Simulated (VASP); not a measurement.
VASP runs on AgI (space group P6_3mc) share one base input (PBE GGA, plane waves, VASP's PBE PAW potentials (set 64)) and change the settings named in each case.

INCAR:
```
ALGO=Normal
EDIFF=1E-6
ENCUT=300
GGA=PE
ISIF=2
ISMEAR=0
LASPH=.TRUE.
LCHARG=.FALSE.
LMAXMIX=4
LREAL=.FALSE.
LWAVE=.FALSE.
NELM=100
PREC=Accurate
SIGMA=0.02
SYSTEM=AgI
```

KPOINTS:
```
Automatic mesh
0
Gamma
5 5 2
0 0 0
```

File POSCAR:
```
AgI
30.265280
  0.1476271490   0.0000000000   0.0000000000
 -0.0738135580   0.1278488420   0.0000000000
  0.0000000000   0.0000000000   0.5000000000
Ag I
4 4
Cart
  0.0000000000   0.0000000000   0.1617350000
  0.0000000000   0.0000000000   0.4117350000
  0.0738136538   0.0426162380   0.2132350000
 -0.0000000628   0.0852326039   0.4632350000
  0.0000000000   0.0000000000   0.0058200000
  0.0000000000   0.0000000000   0.2558200000
  0.0738136538   0.0426162380   0.1192100000
 -0.0000000628   0.0852326039   0.3692100000
```

POTCAR, in this order: Ag I (PBE.64 set). Program: vasp_std.

```
change                                                                                                                                                  E(σ→0) (eV/atom)  pressure (GPa)  −TS (eV)
------------------------------------------------------------------------------------------------------------------------------------------------------  ----------------  --------------  --------
base run                                                                                                                                                         -2.3707            1.63    0.0000
EDIFF = 1E-09, ENCUT = 420, KPOINTS 7×7×3 Γ-centred mesh                                                                                                         -2.3685               ?    0.0000
ENCUT = 150, KPOINTS 2×2×2 Γ-centred mesh shifted by (0.5, 0.5, 0.5)                                                                                             -1.3926          -92.38    0.0000
EDIFF = 1E-03, ENCUT = 150, GGA removed, KPOINTS 8×8×8 Γ-centred mesh, POTCAR Ag I (LDA.64 set)                                                                  -1.9756          -98.06    0.0000
ENCUT = 180, KPOINTS 6×6×6 Γ-centred mesh shifted by (0.5, 0.5, 0.5)                                                                                             -2.1789          -30.08    0.0000
ENCUT = 150, GGA removed, KPOINTS 4×4×4 Γ-centred mesh shifted by (0.5, 0.5, 0.5), POTCAR Ag I (LDA.64 set)                                                      -1.9826          -98.01    0.0000
EDIFF = 1E-03, ENCUT = 180, ISMEAR = 1, SIGMA = 0.5, KPOINTS 1×1×1 Γ-centred mesh                                                                                -0.2306          -15.45    0.3038
AEXX = 0.2, AGGAC = 0.81, AGGAX = 0.72, ALDAC = 0.19, GGA = B3, HFRCUT = -1, ISYM = 3, LHFCALC = .TRUE., PRECFOCK = Fast, KPOINTS 3×3×3 Γ-centred mesh           -2.7309           -3.38    0.0000
AEXX = 0.25, HFSCREEN = 0.2, ISYM = 3, LHFCALC = .TRUE., PRECFOCK = Fast, KPOINTS 2×2×2 Γ-centred mesh                                                           -2.7240            2.37    0.0000
```

Task: What belongs in the gaps?

Result: 
- EDIFF = 1E-09, ENCUT = 420, KPOINTS 7×7×3 Γ-centred mesh, pressure (GPa): 1.64

Energies of different potentials or functionals have different zeros.  Unless said otherwise, spin-orbit coupling is left out, though it shifts the bands of the heavy elements here. At 150 and 180 eV the basis is far too small: the large negative pressures there are mostly Pulay error, not a property of AgI or of the functional. The hybrid runs use coarse k-meshes, and the B3LYP run also a truncated exchange kernel (HFRCUT = -1), so their pressures aren't converged and don't show how these functionals change the lattice.

Left out are runs that ran out of time, are held back, or changed the cell or the kind of run, fixed moments of cells without a moment, rows past the twelfth, gaps on odd meshes, pressures of charged cells and columns that move by less than the noise.

The structure comes from a computed database's AgI entry; how it stands against other phases isn't given here. The cell was not relaxed at this level, its lattice was scaled by up to 2.5 %.
